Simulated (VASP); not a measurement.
# TiCo under strain, part 2 of 3

Aim: follow the pressure of TiCo through compression, expansion and shear. All runs use PBEsol. Left out of this account: 1 further run (self-consistent run: a reference on another mesh). The start is a computed cell from the Materials Project.

VASP 6.6.1; PBEsol, spin-polarised from a ferromagnetic start; plane waves and PAW (Ti_sv, Co).

Still holding for the runs below: The magnetic state follows from one typed start and may not be the lowest.

So far, pressure (GPa): step 2 (bands, cell as listed) -8.56; step 3 (cell volume +4.0 %) -13.8; step 4 (cell volume +8.0 %) -18.0.

### Step 5. Bands, sheared, principal strains -1.3, -0.3, +1.6 %

The cell is sheared at fixed volume, which lowers its symmetry.

File INCAR:

```
SYSTEM = TiCo
PREC = Accurate
ENCUT = 400
EDIFF = 1E-06
NELM = 100
ISMEAR = -1
SIGMA = 0.05
LREAL = .FALSE.
ALGO = Normal
GGA = PS
NBANDS = 25
ISPIN = 2
MAGMOM = 1 2
LASPH = .TRUE.
LMAXMIX = 4
LORBIT = 11
LWAVE = .FALSE.
LCHARG = .FALSE.
KPAR = 2
```

File POSCAR:

```
TiCo
1.0
    2.9657370000      0.0073130000     -0.0161010000
    0.0073130000      2.9918930000      0.0365990000
   -0.0161010000      0.0365990000      3.0013690000
Ti Co
1 1
Direct
    0.0000000000      0.0000000000      0.0000000000
    0.5000000000      0.5000000000      0.5000000000
```

File KPOINTS:

```
Automatic mesh
0
Gamma
13 13 13
0 0 0
```

File KPOINTS_OPT:

```
Line mode
16
Line-mode
Reciprocal
 -0.50000000   0.00000000   0.00000000 X
  0.00000000   0.00000000   0.00000000 GAMMA

  0.00000000   0.00000000   0.00000000 GAMMA
  0.00000000  -0.50000000   0.00000000 Y

 -0.50000000  -0.50000000   0.00000000 L
  0.00000000   0.00000000   0.00000000 GAMMA

  0.00000000   0.00000000   0.00000000 GAMMA
  0.00000000   0.50000000   0.50000000 Z

 -0.50000000   0.50000000   0.50000000 N
  0.00000000   0.00000000   0.00000000 GAMMA

  0.00000000   0.00000000   0.00000000 GAMMA
  0.00000000   0.00000000   0.50000000 M

 -0.50000000   0.00000000   0.50000000 R
  0.00000000   0.00000000   0.00000000 GAMMA
```

Potentials, in the order of the species: Ti_sv and Co (PBE family, release 64).

Run with:

```console
mpirun -np 2 vasp_std
```

Run time: 6.6 min. Hardware: 2 MPI ranks of Intel Xeon Platinum 8259CL at 2.50GHz (Skylake/Cascade Lake), shared host; peak memory 2.4 GiB; 13 min of CPU time.

The path and its labels are those of the sheared lattice, so a letter need not mean the same point as in the unstrained cell.

Numbers from this step:

- irreducible k-points: 1099
- symmetry operations: 2
- free energy (TOTEN): -16.87 eV
- energy at zero smearing: -16.86 eV
- Fermi energy: 9.756 eV
- pressure: -8.558 GPa
- moment of the cell, from the last line of the log: 0.8082 μB

Spin moment in the PAW sphere by atom:

| atom | spin moment in the PAW sphere (μB) |
| --- | --- |
| Ti1 | -0.020 |
| Co2 | 0.861 |

Spin up. Electronic bands along the path, in eV, zero at the Fermi level; # counts the bands kept:

| point | #3 | #4 | #5 | #6 | #7 | #8 | #9 | #10 |
| --- | --- | --- | --- | --- | --- | --- | --- | --- |
| X | -2.97 | -1.95 | -1.92 | -1.46 | -0.68 | -0.44 | 0.58 | 0.68 |
| 0.47 of the way | -3.59 | -1.93 | -1.85 | -1.64 | -0.01 | 0.54 | 1.40 | 1.43 |
| Γ | -4.10 | -1.89 | -1.83 | -1.72 | 0.49 | 0.56 | 2.66 | 2.69 |
| 0.53 of the way | -3.59 | -1.92 | -1.86 | -1.61 | -0.06 | 0.51 | 1.42 | 1.50 |
| Y | -2.98 | -1.94 | -1.89 | -1.44 | -0.73 | -0.53 | 0.64 | 0.75 |
| jump to L | -2.72 | -2.70 | -1.36 | -0.66 | 0.63 | 0.71 | 1.17 | 2.46 |
| 0.53 of the way | -3.19 | -2.24 | -2.06 | -1.71 | 0.34 | 0.62 | 0.82 | 1.44 |
| Γ | -4.10 | -1.89 | -1.83 | -1.72 | 0.49 | 0.56 | 2.66 | 2.69 |
| 0.53 of the way | -2.94 | -2.31 | -2.15 | -1.78 | 0.24 | 0.64 | 0.70 | 1.57 |
| Z | -2.67 | -2.59 | -1.38 | -0.73 | 0.38 | 0.78 | 1.06 | 2.45 |
| jump to N | -2.71 | -2.16 | -2.07 | -2.01 | -1.35 | -1.33 | 3.17 | 3.22 |
| 0.53 of the way | -3.05 | -2.39 | -2.38 | -2.28 | 0.53 | 0.57 | 1.53 | 1.55 |
| Γ | -4.10 | -1.89 | -1.83 | -1.72 | 0.49 | 0.56 | 2.66 | 2.69 |
| 0.47 of the way | -3.70 | -1.90 | -1.86 | -1.63 | 0.05 | 0.57 | 1.64 | 1.69 |
| M | -2.99 | -1.92 | -1.89 | -1.44 | -0.74 | -0.56 | 0.67 | 0.75 |
| jump to R | -2.71 | -2.67 | -1.36 | -0.67 | 0.56 | 0.73 | 1.14 | 2.45 |
| 0.53 of the way | -3.19 | -2.24 | -2.07 | -1.70 | 0.33 | 0.63 | 0.80 | 1.46 |
| Γ | -4.10 | -1.89 | -1.83 | -1.72 | 0.49 | 0.56 | 2.66 | 2.69 |

Of the projections kept (Ti, Co), the largest for each band there; the rest of the weight can lie on other orbitals:

| point | #3 | #4 | #5 | #6 | #7 | #8 | #9 | #10 |
| --- | --- | --- | --- | --- | --- | --- | --- | --- |
| X | Co 1.00 | Co 0.98 | Co 0.99 | Co 1.00 | Ti 1.00 | Co 0.95 | Ti 0.92 | Ti 0.94 |
| Γ | Co 0.76 | Co 0.90 | Co 0.91 | Co 0.92 | Ti 0.64 | Ti 0.63 | Ti 0.90 | Ti 0.88 |
| Y | Co 1.00 | Co 0.98 | Co 0.99 | Co 1.00 | Ti 1.00 | Co 0.95 | Ti 0.93 | Ti 0.93 |
| L | Co 0.81 | Co 0.81 | Co 1.00 | Co 0.77 | Co 0.60 | Co 0.60 | Ti 0.67 | Ti 0.74 |
| Γ | Co 0.76 | Co 0.90 | Co 0.91 | Co 0.92 | Ti 0.64 | Ti 0.63 | Ti 0.90 | Ti 0.88 |
| Z | Co 0.81 | Co 0.82 | Co 1.00 | Co 0.77 | Co 0.60 | Co 0.60 | Ti 0.67 | Ti 0.76 |

Spin down. The electronic bands at the labelled points (eV, zero at the Fermi level; # counts the bands kept):

| point | #3 | #4 | #5 | #6 | #7 | #8 | #9 | #10 |
| --- | --- | --- | --- | --- | --- | --- | --- | --- |
| X | -1.92 | -1.37 | -1.34 | -0.84 | -0.76 | 0.58 | 0.59 | 0.69 |
| 0.47 of the way | -2.90 | -1.39 | -1.28 | -1.07 | 0.31 | 1.13 | 1.46 | 1.48 |
| Γ | -3.52 | -1.36 | -1.28 | -1.17 | 0.97 | 1.04 | 2.74 | 2.78 |
| 0.53 of the way | -2.90 | -1.37 | -1.30 | -1.03 | 0.26 | 1.11 | 1.47 | 1.54 |
| Y | -1.93 | -1.36 | -1.31 | -0.82 | -0.79 | 0.50 | 0.64 | 0.75 |
| jump to L | -2.29 | -2.27 | -0.08 | 0.27 | 0.63 | 0.72 | 1.35 | 2.65 |
| 0.53 of the way | -2.53 | -1.75 | -1.49 | -1.11 | 0.74 | 0.87 | 1.08 | 1.46 |
| Γ | -3.52 | -1.36 | -1.28 | -1.17 | 0.97 | 1.04 | 2.74 | 2.78 |
| 0.53 of the way | -2.25 | -1.84 | -1.56 | -1.22 | 0.62 | 0.75 | 1.14 | 1.61 |
| Z | -2.24 | -2.16 | -0.11 | 0.19 | 0.39 | 0.78 | 1.25 | 2.63 |
| jump to N | -2.23 | -2.14 | -2.06 | -2.00 | -0.07 | -0.04 | 3.13 | 3.19 |
| 0.53 of the way | -2.37 | -1.91 | -1.90 | -1.82 | 0.98 | 1.02 | 1.65 | 1.66 |
| Γ | -3.52 | -1.36 | -1.28 | -1.17 | 0.97 | 1.04 | 2.74 | 2.78 |
| 0.47 of the way | -3.04 | -1.36 | -1.31 | -1.05 | 0.41 | 1.12 | 1.70 | 1.75 |
| M | -1.94 | -1.34 | -1.31 | -0.82 | -0.81 | 0.48 | 0.68 | 0.76 |
| jump to R | -2.28 | -2.24 | -0.09 | 0.25 | 0.56 | 0.74 | 1.32 | 2.64 |
| 0.53 of the way | -2.53 | -1.75 | -1.50 | -1.10 | 0.74 | 0.85 | 1.09 | 1.49 |
| Γ | -3.52 | -1.36 | -1.28 | -1.17 | 0.97 | 1.04 | 2.74 | 2.78 |

Of the projections kept (Ti, Co), the largest for each band there; the rest of the weight can lie on other orbitals:

| point | #3 | #4 | #5 | #6 | #7 | #8 | #9 | #10 |
| --- | --- | --- | --- | --- | --- | --- | --- | --- |
| X | Co 1.00 | Co 0.98 | Co 0.99 | Co 1.00 | Ti 1.00 | Co 0.97 | Ti 0.92 | Ti 0.94 |
| Γ | Co 0.64 | Co 0.86 | Co 0.88 | Co 0.89 | Ti 0.53 | Ti 0.53 | Ti 0.87 | Ti 0.85 |
| Y | Co 1.00 | Co 0.98 | Co 0.98 | Co 1.00 | Ti 1.00 | Co 0.97 | Ti 0.93 | Ti 0.94 |
| L | Co 0.77 | Co 0.77 | Co 1.00 | Co 0.82 | Co 0.60 | Co 0.59 | Ti 0.63 | Ti 0.70 |
| Γ | Co 0.64 | Co 0.86 | Co 0.88 | Co 0.89 | Ti 0.53 | Ti 0.53 | Ti 0.87 | Ti 0.85 |
| Z | Co 0.77 | Co 0.78 | Co 1.00 | Co 0.82 | Co 0.59 | Co 0.59 | Ti 0.63 | Ti 0.71 |

 The pressure is -8.56 GPa, and the symmetry operations fall from 48 to 2.

### Step 6. Bands, volume times 0.96

The cell is compressed evenly, with fractional positions held.

INCAR is that of step 5.

File POSCAR:

```
TiCo
1.0
    2.9457531915      0.0000000000      0.0000000000
    0.0000000000      2.9457531915      0.0000000000
    0.0000000000      0.0000000000      2.9457531915
Ti Co
1 1
Direct
    0.0000000000      0.0000000000      0.0000000000
    0.5000000000      0.5000000000      0.5000000000
```

KPOINTS is that of step 5.

File KPOINTS_OPT:

```
Line mode
16
Line-mode
Reciprocal
  0.00000000   0.00000000   0.00000000 GAMMA
  0.00000000   0.50000000   0.00000000 X

  0.00000000   0.50000000   0.00000000 X
  0.50000000   0.50000000   0.00000000 M

  0.50000000   0.50000000   0.00000000 M
  0.00000000   0.00000000   0.00000000 GAMMA

  0.00000000   0.00000000   0.00000000 GAMMA
  0.50000000   0.50000000   0.50000000 R

  0.50000000   0.50000000   0.50000000 R
  0.00000000   0.50000000   0.00000000 X

  0.50000000   0.50000000   0.00000000 M
  0.50000000   0.50000000   0.50000000 R
```

Run with:

```console
mpirun -np 2 vasp_std
```

It took 64 s on 2 MPI ranks; peak memory 0.41 GiB.

Numbers from this step:

```yaml
scf_cycles: 23
irreducible_k_points: 84
symmetry_operations: 48
free_energy_toten: -16.90 eV
energy_at_zero_smearing: -16.89 eV
fermi_energy: 10.30 eV
pressure: -2.086 GPa
moment_of_the_cell_from_the_last_line_of_the_log: 0.7384 μB
```

Spin moment in the PAW sphere by atom:

| atom | spin moment in the PAW sphere (μB) |
| --- | --- |
| Ti1 | 0.004 |
| Co2 | 0.755 |

Spin up. Electronic bands along the path, in eV, zero at the Fermi level; # counts the bands kept:

| point | #4 | #5 | #6 | #7 | #8 | #9 | #10 | #11 |
| --- | --- | --- | --- | --- | --- | --- | --- | --- |
| Γ | -1.84 | -1.84 | -1.84 | 0.57 | 0.57 | 2.84 | 2.84 | 2.84 |
| 0.47 of the way | -1.90 | -1.90 | -1.68 | 0.07 | 0.65 | 1.71 | 1.71 | 2.63 |
| X | -1.94 | -1.94 | -1.45 | -0.81 | -0.39 | 0.67 | 0.67 | 2.35 |
| 0.47 of the way | -2.34 | -2.20 | -1.51 | -0.73 | 0.30 | 1.20 | 1.69 | 2.49 |
| M | -2.78 | -1.30 | -0.62 | 0.68 | 0.68 | 1.18 | 2.63 | 2.63 |
| 0.47 of the way | -2.36 | -2.13 | -1.84 | 0.26 | 0.69 | 0.69 | 1.55 | 2.68 |
| Γ | -1.84 | -1.84 | -1.84 | 0.57 | 0.57 | 2.84 | 2.84 | 2.84 |
| 0.53 of the way | -2.69 | -2.57 | -2.57 | 0.42 | 0.42 | 1.66 | 1.66 | 2.26 |
| R | -2.22 | -2.22 | -2.22 | -1.27 | -1.27 | 3.35 | 3.35 | 7.25 |
| 0.47 of the way | -2.71 | -2.45 | -1.52 | -0.84 | 0.02 | 1.45 | 2.55 | 4.24 |
| X | -1.94 | -1.94 | -1.45 | -0.81 | -0.39 | 0.67 | 0.67 | 2.35 |
| jump to M | -2.78 | -1.30 | -0.62 | 0.68 | 0.68 | 1.18 | 2.63 | 2.63 |
| 0.47 of the way | -2.85 | -1.28 | -0.99 | -0.99 | -0.69 | 1.88 | 3.30 | 5.06 |
| R | -2.22 | -2.22 | -2.22 | -1.27 | -1.27 | 3.35 | 3.35 | 7.25 |

Of the projections kept (Ti, Co), the largest for each band there; the rest of the weight can lie on other orbitals:

| point | #4 | #5 | #6 | #7 | #8 | #9 | #10 | #11 |
| --- | --- | --- | --- | --- | --- | --- | --- | --- |
| Γ | Co 0.90 | Co 0.90 | Co 0.90 | Ti 0.62 | Ti 0.62 | Ti 0.88 | Ti 0.88 | Ti 0.88 |
| X | Co 0.98 | Co 0.98 | Co 1.00 | Ti 1.00 | Co 0.95 | Ti 0.93 | Ti 0.93 | Ti 1.00 |
| M | Co 0.80 | Co 1.00 | Co 0.77 | Co 0.60 | Co 0.60 | Ti 0.66 | Ti 0.74 | Ti 0.74 |
| Γ | Co 0.90 | Co 0.90 | Co 0.90 | Ti 0.62 | Ti 0.62 | Ti 0.88 | Ti 0.88 | Ti 0.88 |
| R | Ti 0.75 | Ti 0.75 | Ti 0.75 | Co 1.00 | Co 1.00 | Ti 1.00 | Ti 1.00 | Co 1.00 |
| X | Co 0.98 | Co 0.98 | Co 1.00 | Ti 1.00 | Co 0.95 | Ti 0.93 | Ti 0.93 | Ti 1.00 |

Spin down. The electronic bands at the labelled points (eV, zero at the Fermi level; # counts the bands kept):

| point | #3 | #4 | #5 | #6 | #7 | #8 | #9 | #10 |
| --- | --- | --- | --- | --- | --- | --- | --- | --- |
| Γ | -3.78 | -1.37 | -1.37 | -1.37 | 1.02 | 1.02 | 2.94 | 2.94 |
| 0.47 of the way | -3.27 | -1.42 | -1.42 | -1.18 | 0.41 | 1.15 | 1.78 | 1.78 |
| X | -2.13 | -1.44 | -1.44 | -0.90 | -0.86 | 0.51 | 0.70 | 0.70 |
| 0.47 of the way | -1.90 | -1.90 | -1.78 | -1.33 | 0.12 | 0.41 | 1.46 | 1.84 |
| M | -2.40 | -2.40 | -0.17 | 0.19 | 0.70 | 0.70 | 1.36 | 2.81 |
| 0.47 of the way | -2.42 | -1.94 | -1.62 | -1.35 | 0.65 | 0.76 | 1.11 | 1.61 |
| Γ | -3.78 | -1.37 | -1.37 | -1.37 | 1.02 | 1.02 | 2.94 | 2.94 |
| 0.53 of the way | -2.37 | -2.32 | -2.16 | -2.16 | 0.88 | 0.88 | 1.76 | 1.76 |
| R | -2.38 | -2.19 | -2.19 | -2.19 | -0.14 | -0.14 | 3.33 | 3.33 |
| 0.47 of the way | -2.35 | -2.33 | -2.00 | -1.47 | 0.10 | 0.53 | 1.52 | 2.65 |
| X | -2.13 | -1.44 | -1.44 | -0.90 | -0.86 | 0.51 | 0.70 | 0.70 |
| jump to M | -2.40 | -2.40 | -0.17 | 0.19 | 0.70 | 0.70 | 1.36 | 2.81 |
| 0.47 of the way | -2.49 | -2.49 | -0.90 | -0.90 | -0.15 | 0.18 | 1.98 | 3.29 |
| R | -2.38 | -2.19 | -2.19 | -2.19 | -0.14 | -0.14 | 3.33 | 3.33 |

Of the projections kept (Ti, Co), the largest for each band there; the rest of the weight can lie on other orbitals:

| point | #3 | #4 | #5 | #6 | #7 | #8 | #9 | #10 |
| --- | --- | --- | --- | --- | --- | --- | --- | --- |
| Γ | Co 0.65 | Co 0.88 | Co 0.88 | Co 0.88 | Ti 0.54 | Ti 0.54 | Ti 0.85 | Ti 0.85 |
| X | Co 1.00 | Co 0.98 | Co 0.98 | Co 1.00 | Ti 1.00 | Co 0.96 | Ti 0.93 | Ti 0.93 |
| M | Co 0.77 | Co 0.77 | Co 1.00 | Co 0.81 | Co 0.60 | Co 0.60 | Ti 0.64 | Ti 0.70 |
| Γ | Co 0.65 | Co 0.88 | Co 0.88 | Co 0.88 | Ti 0.54 | Ti 0.54 | Ti 0.85 | Ti 0.85 |
| R | Co 0.93 | Ti 0.75 | Ti 0.75 | Ti 0.75 | Co 1.00 | Co 1.00 | Ti 1.00 | Ti 1.00 |
| X | Co 1.00 | Co 0.98 | Co 0.98 | Co 1.00 | Ti 1.00 | Co 0.96 | Ti 0.93 | Ti 0.93 |

 The pressure is -2.09 GPa.

Between step 2 and this run (cell volume -4.0 %) the value for the pressure moves from -8.56 GPa to -2.09 GPa.

### Step 7. Bands, volume times 0.92

The cell is scaled evenly once more. A prediction first. A parabola through the 4 pressures of evenly scaled cells so far, P = -8.55 -146.1 t +297 t² GPa with t = ln(V/V₁) and V₁ the volume at scale 1, gives 5.70 GPa at t = -0.0834.

INCAR is that of step 6.

File POSCAR:

```
TiCo
1.0
    2.9042581827      0.0000000000      0.0000000000
    0.0000000000      2.9042581827      0.0000000000
    0.0000000000      0.0000000000      2.9042581827
Ti Co
1 1
Direct
    0.0000000000      0.0000000000      0.0000000000
    0.5000000000      0.5000000000      0.5000000000
```

KPOINTS is that of step 6.

KPOINTS_OPT is that of step 6.

Run with:

```console
mpirun -np 2 vasp_std
```

Elapsed: 47 s, on 2 MPI ranks; peak memory 0.39 GiB.

This step gave:

```yaml
scf_cycles: 16
free_energy_toten: -16.88 eV
energy_at_zero_smearing: -16.87 eV
fermi_energy: 10.89 eV
pressure: 5.041 GPa
moment_of_the_cell_from_the_last_line_of_the_log: 0.3122 μB
```

Spin moment in the PAW sphere by atom:

| atom | spin moment in the PAW sphere (μB) |
| --- | --- |
| Ti1 | -0.002 |
| Co2 | 0.324 |

Spin up. Electronic bands along the path, in eV, zero at the Fermi level; # counts the bands kept:

| point | #4 | #5 | #6 | #7 | #8 | #9 | #10 | #11 |
| --- | --- | --- | --- | --- | --- | --- | --- | --- |
| Γ | -1.74 | -1.74 | -1.74 | 0.73 | 0.73 | 3.00 | 3.00 | 3.00 |
| 0.53 of the way | -1.81 | -1.81 | -1.50 | -0.01 | 0.82 | 1.56 | 1.56 | 2.71 |
| X | -1.82 | -1.82 | -1.28 | -0.94 | -0.03 | 0.67 | 0.67 | 2.44 |
| 0.53 of the way | -2.32 | -2.29 | -1.22 | -0.46 | 0.54 | 1.39 | 2.02 | 2.68 |
| M | -2.78 | -0.93 | -0.35 | 0.77 | 0.77 | 1.30 | 2.82 | 2.82 |
| 0.47 of the way | -2.31 | -2.02 | -1.72 | 0.39 | 0.71 | 0.86 | 1.61 | 2.86 |
| Γ | -1.74 | -1.74 | -1.74 | 0.73 | 0.73 | 3.00 | 3.00 | 3.00 |
| 0.47 of the way | -2.39 | -2.39 | -2.32 | 0.72 | 0.72 | 1.72 | 1.72 | 1.85 |
| R | -2.36 | -2.36 | -2.36 | -0.90 | -0.90 | 3.49 | 3.49 | 7.70 |
| 0.47 of the way | -2.67 | -2.36 | -1.58 | -0.52 | 0.17 | 1.51 | 2.70 | 4.51 |
| X | -1.82 | -1.82 | -1.28 | -0.94 | -0.03 | 0.67 | 0.67 | 2.44 |
| jump to M | -2.78 | -0.93 | -0.35 | 0.77 | 0.77 | 1.30 | 2.82 | 2.82 |
| 0.53 of the way | -2.87 | -1.26 | -1.26 | -0.91 | -0.44 | 2.20 | 3.45 | 5.86 |
| R | -2.36 | -2.36 | -2.36 | -0.90 | -0.90 | 3.49 | 3.49 | 7.70 |

Of the projections kept (Ti, Co), the largest for each band there; the rest of the weight can lie on other orbitals:

| point | #4 | #5 | #6 | #7 | #8 | #9 | #10 | #11 |
| --- | --- | --- | --- | --- | --- | --- | --- | --- |
| Γ | Co 0.89 | Co 0.89 | Co 0.89 | Ti 0.59 | Ti 0.59 | Ti 0.87 | Ti 0.87 | Ti 0.87 |
| X | Co 0.98 | Co 0.98 | Co 1.00 | Ti 1.00 | Co 0.95 | Ti 0.92 | Ti 0.92 | Ti 1.00 |
| M | Co 0.78 | Co 1.00 | Co 0.78 | Co 0.60 | Co 0.60 | Ti 0.65 | Ti 0.72 | Ti 0.72 |
| Γ | Co 0.89 | Co 0.89 | Co 0.89 | Ti 0.59 | Ti 0.59 | Ti 0.87 | Ti 0.87 | Ti 0.87 |
| R | Ti 0.74 | Ti 0.74 | Ti 0.74 | Co 1.00 | Co 1.00 | Ti 1.00 | Ti 1.00 | Co 1.00 |
| X | Co 0.98 | Co 0.98 | Co 1.00 | Ti 1.00 | Co 0.95 | Ti 0.92 | Ti 0.92 | Ti 1.00 |

Spin down. Electronic bands along the path, in eV, zero at the Fermi level; # counts the bands kept:

| point | #4 | #5 | #6 | #7 | #8 | #9 | #10 | #11 |
| --- | --- | --- | --- | --- | --- | --- | --- | --- |
| Γ | -1.54 | -1.54 | -1.54 | 0.93 | 0.93 | 3.05 | 3.05 | 3.05 |
| 0.53 of the way | -1.60 | -1.60 | -1.29 | 0.12 | 1.05 | 1.59 | 1.59 | 2.74 |
| X | -1.61 | -1.61 | -1.05 | -0.96 | 0.35 | 0.68 | 0.68 | 2.45 |
| 0.53 of the way | -2.12 | -1.99 | -1.16 | -0.09 | 0.59 | 1.50 | 2.09 | 2.73 |
| M | -2.62 | -0.45 | 0.00 | 0.77 | 0.77 | 1.37 | 2.91 | 2.91 |
| 0.47 of the way | -2.14 | -1.80 | -1.52 | 0.56 | 0.73 | 1.04 | 1.64 | 2.92 |
| Γ | -1.54 | -1.54 | -1.54 | 0.93 | 0.93 | 3.05 | 3.05 | 3.05 |
| 0.47 of the way | -2.22 | -2.22 | -2.15 | 0.90 | 0.90 | 1.77 | 1.77 | 1.91 |
| R | -2.35 | -2.35 | -2.35 | -0.41 | -0.41 | 3.48 | 3.48 | 7.80 |
| 0.47 of the way | -2.51 | -2.17 | -1.56 | -0.12 | 0.40 | 1.54 | 2.74 | 4.57 |
| X | -1.61 | -1.61 | -1.05 | -0.96 | 0.35 | 0.68 | 0.68 | 2.45 |
| jump to M | -2.62 | -0.45 | 0.00 | 0.77 | 0.77 | 1.37 | 2.91 | 2.91 |
| 0.53 of the way | -2.72 | -1.22 | -1.22 | -0.43 | -0.06 | 2.24 | 3.44 | 5.91 |
| R | -2.35 | -2.35 | -2.35 | -0.41 | -0.41 | 3.48 | 3.48 | 7.80 |

Of the projections kept (Ti, Co), the largest for each band there; the rest of the weight can lie on other orbitals:

| point | #4 | #5 | #6 | #7 | #8 | #9 | #10 | #11 |
| --- | --- | --- | --- | --- | --- | --- | --- | --- |
| Γ | Co 0.88 | Co 0.88 | Co 0.88 | Ti 0.55 | Ti 0.55 | Ti 0.85 | Ti 0.85 | Ti 0.85 |
| X | Co 0.98 | Co 0.98 | Co 1.00 | Ti 1.00 | Co 0.96 | Ti 0.92 | Ti 0.92 | Ti 1.00 |
| M | Co 0.77 | Co 1.00 | Co 0.80 | Co 0.60 | Co 0.60 | Ti 0.64 | Ti 0.70 | Ti 0.70 |
| Γ | Co 0.88 | Co 0.88 | Co 0.88 | Ti 0.55 | Ti 0.55 | Ti 0.85 | Ti 0.85 | Ti 0.85 |
| R | Ti 0.74 | Ti 0.74 | Ti 0.74 | Co 1.00 | Co 1.00 | Ti 1.00 | Ti 1.00 | Co 1.00 |
| X | Co 0.98 | Co 0.98 | Co 1.00 | Ti 1.00 | Co 0.96 | Ti 0.92 | Ti 0.92 | Ti 1.00 |

 The pressure is 5.04 GPa. The parabola predicted 5.70 GPa, +0.66 GPa off.

[end of part 2 of 3]

[Lines on the potential files, build, host, timing and source positions are cut from VASP's logs without a mark.]

[Logs are printed without paths, hosts, clocks, repeated set-up lines and the standing remarks that a program may print on its own settings, such as how far it seeks lower states.]

[Hosts, paths, dates, database ids (printed as entryN), source tags and the programs' standing remarks are cut or masked in the printed files.]

[A measured line is paired with the nearest computed mode of its activity, which favours agreement.]

[In band tables of VASP the shares of atoms and orbitals are scaled to a sum of 1 inside the atoms' spheres.]
